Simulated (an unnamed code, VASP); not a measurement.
# Cross-check of AlPt3N between VASP and the unnamed code, part 2 of 2

Wanted: the spread between two codes on one cell, functional and k mesh. The cell is generated by rule, not measured, and may not be a known phase. The cell is taken from a series of runs on this material, whose earlier steps may have relaxed, scaled, displaced or heated it; both programs get it as it stands.

VASP 6.6.1 and the unnamed code.

So far. Step 6 (unnamed code: single point, RPBE, pair 2): The run ends at a pressure of 0.02 GPa, with forces up to 0.14 eV/Å.

## 7. VASP: single point, RPBE, pair 2

Level of this step: RPBE; plane waves and PAW (Al, Pt, N); invented cell (VASP).

The same cell, functional, mesh and smearing now go to VASP, with its own data sets.

Input file INCAR:

```
SYSTEM = AlPt3N
PREC = Accurate
ENCUT = 600
EDIFF = 1E-06
NELM = 120
ISMEAR = 1
SIGMA = 0.2
LREAL = .FALSE.
ALGO = Normal
GGA = RP
NBANDS = 48
LASPH = .TRUE.
LORBIT = 11
LWAVE = .FALSE.
LCHARG = .FALSE.
ISIF = 2
GGA_COMPAT = .FALSE.
KPAR = 2
```

Input file POSCAR:

```
AlPt3N
1.0
    4.2086436197      0.0000000000      0.0000000000
    0.0000000000      4.2086436197      0.0000000000
    0.0000000000      0.0000000000      8.4172872394
Al Pt N
2 6 2
Direct
    0.0000000000      0.0000000000      0.0000000000
    0.0000000000      0.0000000000      0.5000000000
    0.5000000000      0.5000000000      0.5000000000
    0.5000000000      0.5000000000      0.0000000000
    0.5038886300      0.0014845897      0.2500000000
    0.4961113700      0.9985154103      0.7500000000
    0.9985154103      0.4961113700      0.2500000000
    0.0014845897      0.5038886300      0.7500000000
    0.4932794806      0.5067205194      0.2500000000
    0.5067205194      0.4932794806      0.7500000000
```

Input file KPOINTS:

```
Automatic mesh
0
Gamma
8 8 4
0 0 0
```

PAW data sets: Al, Pt and N (PBE family, release 64).

Run with:

```sh
mpirun -np 2 vasp_std
```

Numbers of over 12 decimals in the logs are rounded to 6 here.

Log:

```text
[banner, memory and clock lines left out]
running    2 mpi-ranks, on    1 nodes
[...]
[... a notice as in an earlier step ...]

 LDA part: xc-table for (Slater+PW92), standard interpolation
 POSCAR, INCAR and KPOINTS ok, starting setup
[...]
entering main loop
       N       E                     dE             d eps       ncg     rms          rms(c)
DAV:   1     0.499654121266E+03    0.49965E+03   -0.40420E+04  6048   0.166E+03
DAV:   2    -0.221264198803E+02   -0.52178E+03   -0.49298E+03  6632   0.335E+02
DAV:   3    -0.551074084445E+02   -0.32981E+02   -0.31637E+02  7752   0.786E+01
DAV:   4    -0.558591925440E+02   -0.75178E+00   -0.74875E+00  6928   0.129E+01
[...]
DAV:  13    -0.522250881555E+02    0.18093E-05   -0.19285E-05  7136   0.204E-02    0.184E-02
DAV:  14    -0.522250862211E+02    0.19344E-05   -0.48599E-06  5696   0.120E-02    0.748E-03
DAV:  15    -0.522250865059E+02   -0.28480E-06   -0.21227E-06  4824   0.788E-03
   1 F= -.52225087E+02 E0= -.52227803E+02  d E =0.814820E-02
```

OUTCAR, selected parts (step 7):

```text
  Total       -0.0186433     -0.0186433     -0.1094948      0.0591588      0.0000000     -0.0000000
  in kB       -0.2003444     -0.2003444     -1.1766512      0.6357313      0.0000000     -0.0000000
  external PRESSURE =      -0.5257800 kB  Pullay stress =       0.0000000 kB

 POSITION                                       TOTAL-FORCE (eV/Angst)
 -----------------------------------------------------------------------------------
      0.00000      0.00000      0.00000         0.000000      0.000000     -0.000000
      0.00000      0.00000      4.20864         0.000000      0.000000     -0.000000
      2.10432      2.10432      4.20864         0.000000      0.000000     -0.000000
      2.10432      2.10432      0.00000         0.000000      0.000000     -0.000000
      2.12069      0.00625      2.10432         0.129987      0.065186     -0.000000
      2.08796      4.20240      6.31297        -0.129987     -0.065186      0.000000
      4.20240      2.08796      2.10432        -0.065186     -0.129987     -0.000000
      0.00625      2.12069      6.31297         0.065186      0.129987      0.000000
      2.07604      2.13261      2.10432        -0.000742      0.000742      0.000000
      2.13261      2.07604      6.31297         0.000742     -0.000742      0.000000
 -----------------------------------------------------------------------------------
    total drift:                                0.000000      0.000000      0.000000

  FREE ENERGIE OF THE ION-ELECTRON SYSTEM (eV)
  ---------------------------------------------------
  free  energy   TOTEN  =       -52.2250865059 eV

  energy  without entropy=      -52.2332347049  energy(sigma->0) =      -52.22780257

[... 3 further parts left out ...]
[key lines of the parts left out:]
E-fermi :   9.4937
```

The run ends at a pressure of -0.05 GPa, with forces up to 0.15 eV/Å.

## 8. Differences

What differs besides the data sets and the points named for the pairs above, as far as they apply: the data sets hold 124 valence electrons in the unnamed code (on its default PAW (the set named soft_2) files) and 76 in VASP. Total energies have different zeros and are not compared.

The two programs side by side:

| quantity | unnamed code | VASP | difference |
| --- | --- | --- | --- |
| pressure (GPa) | 0.02 | -0.05 | +0.07 |

Forces (eV/Å; atoms numbered as in POSCAR):

| atom | unnamed code x, y, z | VASP x, y, z |
| --- | --- | --- |
| Al1 | 0.000, 0.000, 0.000 | 0.000, 0.000, 0.000 |
| Al2 | 0.000, 0.000, 0.000 | 0.000, 0.000, 0.000 |
| Pt3 | 0.000, 0.000, 0.000 | 0.000, 0.000, 0.000 |
| Pt4 | 0.000, 0.000, 0.000 | 0.000, 0.000, 0.000 |
| Pt5 | 0.128, 0.051, 0.000 | 0.130, 0.065, 0.000 |
| Pt6 | -0.128, -0.051, 0.000 | -0.130, -0.065, 0.000 |
| Pt7 | -0.051, -0.128, 0.000 | -0.065, -0.130, 0.000 |
| Pt8 | 0.051, 0.128, 0.000 | 0.065, 0.130, 0.000 |
| N9 | -0.012, 0.012, 0.000 | -0.001, 0.001, 0.000 |
| N10 | 0.012, -0.012, 0.000 | 0.001, -0.001, 0.000 |

The forces differ by 6.5 meV/Å r.m.s., which is 12.2 % of the r.m.s. force of 0.053 eV/Å (both taken over all components).

## 9. The unnamed code: single point, RPBE, pair 3

A single point takes one fixed geometry, so differences don't come from the geometry; what else differs is listed under the comparison.

The cell is taken from a series of runs on this material, whose earlier steps may have relaxed, scaled, displaced or heated it; both programs get it as it stands.

Input file input.yaml:

```yaml
crystal:
  lattice:
    - [4.2086436197, 0.0, 0.0]
    - [0.0, 4.2086436197, 0.0]
    - [0.0, 0.0, 8.4172872394]
  atoms:
    - { symbol: Al, position: [0.0, 0.0, 0.0] }
    - { symbol: Al, position: [0.0, 0.0, 0.5] }
    - { symbol: Pt, position: [0.5, 0.5, 0.5] }
    - { symbol: Pt, position: [0.5, 0.5, 0.0] }
    - { symbol: Pt, position: [0.5077772601, 0.0029691793, 0.25] }
    - { symbol: Pt, position: [0.4922227399, -0.0029691793, 0.75] }
    - { symbol: Pt, position: [-0.0029691793, 0.4922227399, 0.25] }
    - { symbol: Pt, position: [0.0029691793, 0.5077772601, 0.75] }
    - { symbol: "N", position: [0.4865589611, 0.5134410389, 0.25] }
    - { symbol: "N", position: [0.5134410389, 0.4865589611, 0.75] }
kpoints:
  mp_grid: { grid: [8, 8, 4] }
hamiltonian:
  xc: rpbe
scf:
  occupations: { method: methfessel_paxton, width: 0.2 }
output:
  forces: true
  stress: true
  eigenvalues: true
```

Run with:

```sh
dft run input.yaml --threads 8 --pin off --max-ram 14336MiB --backend cpu --events-out ev --progress --plain --runs-dir out
```

Log:

```text
[...]
Crystal: 10 atoms, lattice volume = 149.093 Å³
Basis set: ecut = 420 eV, 2881 PW (Γ), exchange–correlation on 60×60×120 points (8 copies of the dense FFT grid, shifted against one another)
Bands: 75, of which v1, the nominal top of the filled ones, is band 62 counted from 1 (61 counted from 0)
Symmetry: 8 space group operations
[...]
k-points: 63 of 256
[...]
k-point 0: bands = [... 58 lower, 16.3808, 16.3927, 16.3957, 16.4213, 17.8342, 17.9919, 17.9969, 18.1246, ... 9 higher]
  k-point 1: bands = [... 58 lower, 16.3067, 16.3191, 16.4119, 16.4191, 17.6329, 17.7391, 18.2492, 18.3063, ... 9 higher]
  k-point 2: bands = [... 58 lower, 16.1897, 16.1897, 16.4167, 16.4167, 17.5512, 17.5512, 18.5348, 18.5348, ... 9 higher]
  k-point 62: bands = [... 58 lower, 16.6588, 16.6588, 16.6742, 16.6742, 17.0982, 17.0982, 19.1524, 19.1524, ... 9 higher]
[key lines of the parts left out:]
SCF converged after 7 iterations
Free energy (F): -77069.142171 eV
Fermi energy:    17.148115 eV
P = ⅓ Tr σ = 0.0906 GPa (0.906 kbar)
```

Wall time 4.5 s (8 threads of Arm Neoverse V2, shared host); peak memory 1 GiB.

The run ends at a pressure of 0.09 GPa, with forces up to 0.26 eV/Å.

## 10. VASP: single point, RPBE, pair 3

The same cell, functional, mesh and smearing now go to VASP, with its own data sets.

INCAR is that of step 7.

Input file POSCAR:

```
AlPt3N
1.0
    4.2086436197      0.0000000000      0.0000000000
    0.0000000000      4.2086436197      0.0000000000
    0.0000000000      0.0000000000      8.4172872394
Al Pt N
2 6 2
Direct
    0.0000000000      0.0000000000      0.0000000000
    0.0000000000      0.0000000000      0.5000000000
    0.5000000000      0.5000000000      0.5000000000
    0.5000000000      0.5000000000      0.0000000000
    0.5077772601      0.0029691793      0.2500000000
    0.4922227399      0.9970308207      0.7500000000
    0.9970308207      0.4922227399      0.2500000000
    0.0029691793      0.5077772601      0.7500000000
    0.4865589611      0.5134410389      0.2500000000
    0.5134410389      0.4865589611      0.7500000000
```

KPOINTS is that of step 7.

Run with:

```sh
mpirun -np 2 vasp_std
```

Log:

```text
[... set-up lines as in an earlier step ...]
 entering main loop
       N       E                     dE             d eps       ncg     rms          rms(c)
DAV:   1     0.499698981435E+03    0.49970E+03   -0.40420E+04  6048   0.166E+03
DAV:   2    -0.220832132094E+02   -0.52178E+03   -0.49311E+03  6608   0.335E+02
DAV:   3    -0.551252575488E+02   -0.33042E+02   -0.31720E+02  7760   0.786E+01
DAV:   4    -0.558864715251E+02   -0.76121E+00   -0.75813E+00  6904   0.130E+01
[...]
DAV:  12    -0.522388951591E+02    0.36573E-04   -0.23529E-04  7208   0.919E-02    0.319E-02
DAV:  13    -0.522388920016E+02    0.31575E-05   -0.39043E-05  7160   0.258E-02    0.179E-02
DAV:  14    -0.522388914162E+02    0.58544E-06   -0.59557E-06  6864   0.131E-02
   1 F= -.52238891E+02 E0= -.52241425E+02  d E =0.759926E-02
```

OUTCAR, selected parts (step 10):

```text
  Total        0.1641685      0.1641685     -0.2178937      0.2360012      0.0000000      0.0000000
  in kB        1.7641845      1.7641845     -2.3415251      2.5361114      0.0000000      0.0000000
  external PRESSURE =       0.3956147 kB  Pullay stress =       0.0000000 kB

 POSITION                                       TOTAL-FORCE (eV/Angst)
 -----------------------------------------------------------------------------------
      0.00000      0.00000      0.00000        -0.000000     -0.000000      0.000000
      0.00000      0.00000      4.20864        -0.000000     -0.000000      0.000000
      2.10432      2.10432      4.20864        -0.000000     -0.000000      0.000000
      2.10432      2.10432      0.00000        -0.000000     -0.000000      0.000000
      2.13705      0.01250      2.10432         0.239647      0.137901      0.000000
      2.07159      4.19615      6.31297        -0.239647     -0.137901      0.000000
      4.19615      2.07159      2.10432        -0.137901     -0.239647      0.000000
      0.01250      2.13705      6.31297         0.137901      0.239647      0.000000
      2.04775      2.16089      2.10432         0.024391     -0.024391      0.000000
      2.16089      2.04775      6.31297        -0.024391      0.024391      0.000000
 -----------------------------------------------------------------------------------
    total drift:                                0.000000      0.000000      0.000000

  FREE ENERGIE OF THE ION-ELECTRON SYSTEM (eV)
  ---------------------------------------------------
  free  energy   TOTEN  =       -52.2388914162 eV

  energy  without entropy=      -52.2464906729  energy(sigma->0) =      -52.24142450

[... 2 parts as in an earlier step ...]

[... 1 further part left out ...]
[key lines of the parts left out:]
E-fermi :   9.4880
```

The run ends at a pressure of 0.04 GPa, with forces up to 0.28 eV/Å.

## 11. Differences

What differs besides the data sets and the points named for the pairs above, as far as they apply: the data sets hold 124 valence electrons in the unnamed code (on its default PAW (the set named soft_2) files) and 76 in VASP. Total energies have different zeros and are not compared.

Compared:

```csv
quantity,unnamed code,VASP,difference
pressure (GPa),0.09,0.04,+0.05
```

Forces (eV/Å; atoms numbered as in POSCAR):

```csv
atom,"unnamed code x, y, z","VASP x, y, z"
Al1,"0.000, 0.000, 0.000","0.000, 0.000, 0.000"
Al2,"0.000, 0.000, 0.000","0.000, 0.000, 0.000"
Pt3,"0.000, 0.000, 0.000","0.000, 0.000, 0.000"
Pt4,"0.000, 0.000, 0.000","0.000, 0.000, 0.000"
Pt5,"0.235, 0.110, 0.000","0.240, 0.138, 0.000"
Pt6,"-0.235, -0.110, 0.000","-0.240, -0.138, 0.000"
Pt7,"-0.110, -0.235, 0.000","-0.138, -0.240, 0.000"
Pt8,"0.110, 0.235, 0.000","0.138, 0.240, 0.000"
N9,"0.002, -0.002, 0.000","0.024, -0.024, 0.000"
N10,"-0.002, 0.002, 0.000","-0.024, 0.024, 0.000"
```

The forces differ by 13 meV/Å r.m.s., which is 12.9 % of the r.m.s. force of 0.101 eV/Å (both taken over all components).

## 12. Outcome

- r.m.s. force difference (single point, RPBE, pair 1): 8.7 % of the r.m.s. force
- r.m.s. force difference (single point, RPBE, pair 2): 6.5 meV/Å
- r.m.s. force difference (single point, RPBE, pair 3): 13 meV/Å

**Reading.** The r.m.s. force difference is 8.7 % of the r.m.s. force (single point, RPBE, pair 1), beyond the 3 % picked in this series as the mark of a large difference. The data sets hold unlike numbers of valence electrons (62 in the unnamed code and 38 in VASP and 124 in the unnamed code and 76 in VASP), so part of the differences may come from the potentials. Single point, RPBE, pair 1, VASP with the data sets Al, Pt_sv_GW and N: r.m.s. force difference goes from 55 to 16 meV/Å; the difference in pressure goes from -0.038 to 0.71 GPa. What causes the difference of the single point, RPBE, pair 3 pair stays open here. 4 further pairs of this series are not shown here. How closely two codes agree says nothing of how well the functional describes the real material.

[Lines on the potential files, build, host, timing and source positions are cut from VASP's logs without a mark.]

[Logs are printed without paths, hosts, clocks, repeated set-up lines and the standing remarks that a program may print on its own settings, such as how far it seeks lower states.]

[Hosts, paths, dates, database ids (printed as entryN), source tags and the programs' standing remarks are cut or masked in the printed files.]

[VASP runs that did not converge can be left out without a line of their own.]
